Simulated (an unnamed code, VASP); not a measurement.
# Te2Pt in two plane-wave programs, part 2 of 2

Aim: how closely do two programs agree when they are given the same cell, functional and k mesh? The cell is taken from a series of runs on this material, whose earlier steps may have relaxed, scaled, displaced or heated it; both programs get it as it stands.

VASP 6.6.1 and the unnamed code.

So far: The starting structure; VASP: zone-centre phonons, PBE.

## (3) the unnamed code: zone-centre phonons, PBE

Level of this step: the unnamed code beside VASP: Kohn-Sham DFT, plane waves, PBE (unnamed code).

The unnamed code runs on its PAW soft_1 files.

The same cell, functional, mesh and smearing now go to the unnamed code, which takes its cutoff from its data sets.

input.yaml

```yaml
crystal:
  lattice:
    - [3.8645415981, 0.0, 0.0]
    - [-1.9322707991, 3.346791198, 0.0]
    - [0.0, 0.0, 31.0]
  atoms:
    - { symbol: Pt, position: [0.3333333333, 0.6666666667, 0.3225806452] }
    - { symbol: Te, position: [0.6666666667, 0.3333333333, 0.373073888] }
    - { symbol: Te, position: [0.6666666667, 0.3333333333, 0.2720874024] }
  periodic: [true, true, false]
kpoints:
  mp_grid: { grid: [12, 12, 1] }
hamiltonian:
  xc: pbe
  pseudopotentials: { kind: paw, paw: { folder: soft_1 } }
scf:
  occupations: { method: methfessel_paxton, width: 0.2 }
output:
  eigenvalues: true
phonons:
  method: dfpt
```

Started as:

```console
> dft run input.yaml --threads 4 --pin off --max-ram 16384MiB --backend cpu --events-out ev --progress --plain --runs-dir out
```

Numbers of over 12 decimals in the logs are rounded to 6 here.

The program printed:

```text
Warning: crystal.symmetry: narrowed to the stabiliser of the run's FFT grids — unitary ops 12 → 6. A phonons.method: dfpt run fills in the rows of the dynamical matrix that it does not solve by its symmetry operations, which is exact only for operations that map its FFT grids onto themselves: filled in by any other, the frequencies could depend on the order in which like atoms are typed, or, by more than the grids' own error, on where the crystal sits among the grids' points. Excluded: 6 operations. The run can therefore solve more perturbations, solve them on more k-points, or both, and cost more. [rest of the remark cut]
Engine: dft, aarch64-unknown-linux-gnu
Pseudopotentials: kind: paw
Pseudopotential: Pt, paw, valence charge 18, recommended cutoff 420 eV (normal), soft_1/Pt.paw
Pseudopotential: Te, paw, valence charge 16, recommended cutoff 420 eV (normal), soft_1/Te.paw
Functional definition: PBE
  parameter kappa = 0.804
  parameter beta = 0.066725
  exchange = pbe_x(kappa = kappa, mu = beta*pi^2/3)
  correlation = pbe_c(beta = beta)
Crystal: 3 atoms, lattice volume = 400.948 Å³
Basis set: ecut = 420 eV, 7879 PW (Γ), exchange–correlation on 54×54×432 points (8 copies of the dense FFT grid, shifted against one another)
Bands: 30, of which v1, the nominal top of the filled ones, is band 25 counted from 1 (24 counted from 0)
Symmetry: 12 space group operations
k-points: 43 of 144 (irreducible under 2 space group operations, time reversal used)
Non-local potential: Pt, projectors of the file, l = 0: 3, l = 1: 2, l = 2: 2, l = 3: 1
Non-local potential: Te, projectors of the file, l = 0: 2, l = 1: 2, l = 2: 2, l = 3: 1
PAW form: soft (Blöchl's): semilocal exchange-correlation on the pseudo side does not see the compensation charge
PAW one-centre angular grid: Pt, 590 points (default); XC on 64 Gauss nodes
PAW one-centre angular grid: Te, 590 points (default); XC on 64 Gauss nodes
Initial density: superposition of atomic densities (neutral atoms: chi_scale 0, normalization atom)
Initial wavefunctions: pseudopotential atomic-orbital guess
Functional: x = pbe(κ = 0.804, μ = 0.219515), c = pbe(β = 0.066725)
iter 1 solved again at ethr=2.59e-3 eV; its pass at ethr=3.10e-3 eV (dr2=1.30e0 eV) is discarded
SCF iter   1: F=—  HF=-26485.302055 eV  |F-HF|=—  |Δ(HF+E_count)|=         —  Δρ=1.98e-2  dr2=1.31e0  ethr=2.59e-3  ⟨swp⟩=1.6  Hψ=10624  notcnv=0
preconditioner: auto → LDOS  [metal: Δε(μ)=0.084 eV  Ē_g=8.053 eV  σ=0.200 eV  W_gap=0.35  n_scr=48 (ndim 8)  ℏωp=8.7 eV  f_vac=0.764  D(μ)=2.51/eV (n_scr^D=10)  β→1.0]
SCF iter   2: F=—  HF=-26485.073165 eV  |F-HF|=—  |Δ(HF+E_count)|=   2.29e-1  S|Δr|=    0.00e0  Δρ=7.09e-3  dr2=2.48e-1  ethr=2.59e-3  ⟨swp⟩=4.1  Hψ=3348  notcnv=0
SCF iter   3: F=—  HF=-26485.011350 eV  |F-HF|=—  |Δ(HF+E_count)|=   6.18e-2  S|Δr|=    0.00e0  Δρ=3.01e-3  dr2=4.59e-2  ethr=4.96e-4  ⟨swp⟩=3.0  Hψ=3336  notcnv=0  defer=2
SCF iter   4: F=—  HF=-26485.001098 eV  |F-HF|=—  |Δ(HF+E_count)|=   1.03e-2  S|Δr|=    0.00e0  Δρ=9.42e-4  dr2=4.57e-3  ethr=9.18e-5  ⟨swp⟩=3.0  Hψ=2662  notcnv=0  defer=2
SCF iter   5: F=—  HF=-26485.000676 eV  |F-HF|=—  |Δ(HF+E_count)|=   4.22e-4  S|Δr|=    0.00e0  Δρ=2.35e-4  dr2=3.17e-4  ethr=9.13e-6  ⟨swp⟩=2.9  Hψ=2626  notcnv=0  defer=2
SCF iter   6: F=—  HF=-26485.000870 eV  |F-HF|=—  |Δ(HF+E_count)|=   1.94e-4  S|Δr|=    0.00e0  Δρ=6.20e-5  dr2=2.46e-5  ethr=6.33e-7  ⟨swp⟩=3.1  Hψ=2197  notcnv=0  defer=2
SCF iter   7: F=—  HF=-26485.000876 eV  |F-HF|=—  |Δ(HF+E_count)|=   6.69e-6  S|Δr|=    0.00e0  Δρ=1.18e-5  dr2=7.35e-7  ethr=4.93e-8  ⟨swp⟩=3.6  Hψ=2703  notcnv=0  defer=2
SCF iter   8: F=—  HF=-26485.000973 eV  |F-HF|=—  |Δ(HF+E_count)|=   9.70e-5  S|Δr|=    0.00e0  Δρ=3.36e-6  dr2=7.82e-8  ethr=1.47e-9  ⟨swp⟩=3.4  Hψ=2811  notcnv=0  defer=2
SCF iter   9: F=—  HF=-26485.000974 eV  |F-HF|=—  |Δ(HF+E_count)|=   1.26e-7  S|Δr|=    0.00e0  Δρ=7.79e-7  dr2=3.91e-9  ethr=1.56e-10  ⟨swp⟩=3.6  Hψ=2898  notcnv=0  defer=2
SCF iter  10: F=—  HF=-26485.000974 eV  |F-HF|=—  |Δ(HF+E_count)|=   7.99e-9  S|Δr|=    0.00e0  Δρ=2.48e-7  dr2=4.63e-10  ethr=7.82e-12  ⟨swp⟩=3.1  Hψ=2641  notcnv=0  defer=2
SCF iter  11: F=—  HF=-26485.000974 eV  |F-HF|=—  |Δ(HF+E_count)|=   1.06e-9  S|Δr|=    0.00e0  Δρ=5.56e-8  dr2=1.67e-11  ethr=1.00e-12  ⟨swp⟩=3.2  Hψ=2590  notcnv=0  defer=2
SCF iter  12: F=-26485.000974 eV  HF=-26485.000974 eV  |F-HF|=9.82e-11  |Δ(HF+E_count)|=  3.97e-10  S|Δr|=    0.00e0  Δρ=2.39e-8  dr2=8.11e-12  ethr=1.00e-12  ⟨swp⟩=15.7  Hψ=9557  notcnv=0
SCF 1 converged in 12 iterations: F = -26485.000974 eV  dr2 = 8.11e-12
  greatest PAW one-centre occupation: 1.000 electrons in one spin orbital (limit 2), on the Pt atom at site 0 (counted from 0), in its partial waves of l = 0
DFPT response loops at Γ: preconditioner auto → none (partly filled bands, converged f_vac=0.766); β = 0.50; Broyden in place of MSR1
SCF converged after 12 iterations
Stability not checked: this state was not tested for a lower state beside it, because cold or Methfessel-Paxton smearing, or corrected tetrahedra, fill the levels in a way that the test cannot read (fill_not_monotonic; see scf.lower_state_search)
Free energy (F): -26485.000974 eV
Harris-Foulkes:  -26485.000974 eV  (|F-HF|=9.82e-11)
Internal energy: -26484.997311 eV  (E = F + TS)
E sigma→0 (E₀):  -26485.000058 eV
Entropy (-TS):   -0.003663 eV (-1.221 meV/atom)
Fermi energy:    -4.097586 eV
Step filling:    the computed levels leave a gap of 0.0403 eV = 0.2 smearing widths at the electron count; against every level under it full and every level over it empty, smearing changes F+E_penalty+E_count by -0.753 meV and its σ→0 estimate by +0.163 meV
--- Per-component energies (eV) ---
  E_band       = -1586.354862
  E_kinetic    = 941.206340
  E_local      = -113640.409314  (includes V_loc(G=0)·N_el)
  E_nonlocal   = 333.943086
  E_hartree    = 56179.927298
  E_xc         = -476.819929
  E_vxc        = -474.496076  (∫ρ·V_xc dr)
  E_paw        = -18824.700540  (= ΣΔE_a)
  E_vpaw       = -1106.454233  (= ΣTr[D̂ρ^β])
  E_aug_tail   = 0.001264  (compensation charges beyond the density's cutoff)
  E_ewald      = 49001.854484
  E_smearing   = -0.003663  (= −TS)
  E_closure    = -0.000000  (closes the sum)
  Σ components = -26485.000974   (vs F -26485.000974, Δ=0.00e0)
--- Band table (eV; the first three rows and the last of 43) ---
  k-point 0: bands = [... 21 lower, -6.8413, -5.4768, -3.1580, -3.1580, -3.1380, -3.1380, -1.4378 (-1.4378°), -0.4295, ... 1 higher]
  k-point 1: bands = [... 21 lower, -6.8958, -5.3851, -3.6614, -3.5031, -3.3556, -3.1067, -1.0199 (-1.0200°), -0.2861, ... 1 higher]
  k-point 2: bands = [... 21 lower, -7.0688, -5.2849, -4.4782, -4.0935, -3.8428, -3.0284, -0.5389 (-0.5393°), -0.0011, ... 1 higher]
  k-point 42: bands = [... 21 lower, -7.5054, -6.7831, -6.7116, -5.3766, -3.9972, -2.8571, -0.9142, 0.6354, ... 1 higher]
  ° read free of the cell's end (the report's vacuum.weakly_bound_levels)
--- Phonons (Γ-DFPT): 6 representative perturbations + reference, on 43 of 144 k-points (Σ response iterations 32) ---
  ASR residual: 7.865e-5 → 0.000e0 eV/Å²; symmetrization residual: 2.568e-4 eV/Å²
  The last average, over the group as it would stand without the narrowing to the FFT grids, took up to 4.087e-6 eV/Å² of the zone centre's force constants
  ASR residual per site (eV/Å²): 7.87e-5 5.00e-5 4.37e-5
  Γ frequencies (cm⁻¹): 0.00 0.00 0.00 89.82 89.82 112.16 119.30 119.30 154.91
  non-analytic LO–TO correction: not included (Born effective charges unavailable; polar crystals: no LO–TO splitting at Γ)
```

Wall time 2.7 min (4 threads of Arm Neoverse V1, shared host); peak memory 1.9 GiB.

The column dr2 measures how far the density is from self-consistency, as an energy; F and HF (Harris–Foulkes) agree once it is small.

## (4) Comparison

Known differences besides the potentials themselves: the unnamed code cuts the interaction across the vacuum, VASP repeats the sheet without a dipole correction; the data sets hold 50 valence electrons in the unnamed code (on its PAW soft_1 files) and 22 in VASP; the cutoff is 420 eV in the unnamed code and 500 eV in VASP. Total energies have different zeros and are not compared.

The two programs side by side:

| quantity | unnamed code | VASP | difference |
| --- | --- | --- | --- |
| optical mode 1 to 2 (cm⁻¹) | 89.8 | 89.6 | +0.27 % |
| optical mode 3 (cm⁻¹) | 112.2 | 111.5 | +0.57 % |
| optical mode 4 to 5 (cm⁻¹) | 119.3 | 119.4 | -0.06 % |
| optical mode 6 (cm⁻¹) | 154.9 | 155.2 | -0.18 % |

Modes are paired by rising frequency, not by their patterns, so a pair may set unlike modes beside each other; they are those without the splitting of longitudinal modes. Where the cell holds vacuum, a pressure given here is an average over it and none of the material.

## (5) Results

| Property | Result |
| --- | --- |
| r.m.s. difference of the optical zone-centre modes, each program's sorted by frequency (zone-centre phonons, PBE) | 0.32 cm⁻¹ |
| difference in optical mode 3 (zone-centre phonons, PBE) | +0.6 % |

The r.m.s. difference of the optical zone-centre modes, each program's sorted by frequency is 0.32 cm⁻¹ (zone-centre phonons, PBE). The data sets hold unlike numbers of valence electrons (50 in the unnamed code and 22 in VASP), so part of the differences may come from the potentials. Among the rows given in per cent, the largest difference of the zone-centre phonons, PBE pair is in optical mode 3, +0.6 %. Such differences can come from data sets, numerical settings and the points named under the comparisons, not from the functional's error against experiment.

[Lines on the potential files, build, host, timing and source positions are cut from VASP's logs without a mark.]

[Logs are printed without paths, hosts, clocks, repeated set-up lines and the standing remarks that a program may print on its own settings, such as how far it seeks lower states.]

[Hosts, paths, dates, database ids (printed as entryN), source tags and the programs' standing remarks are cut or masked in the printed files.]

[VASP runs that did not converge can be left out without a line of their own.]
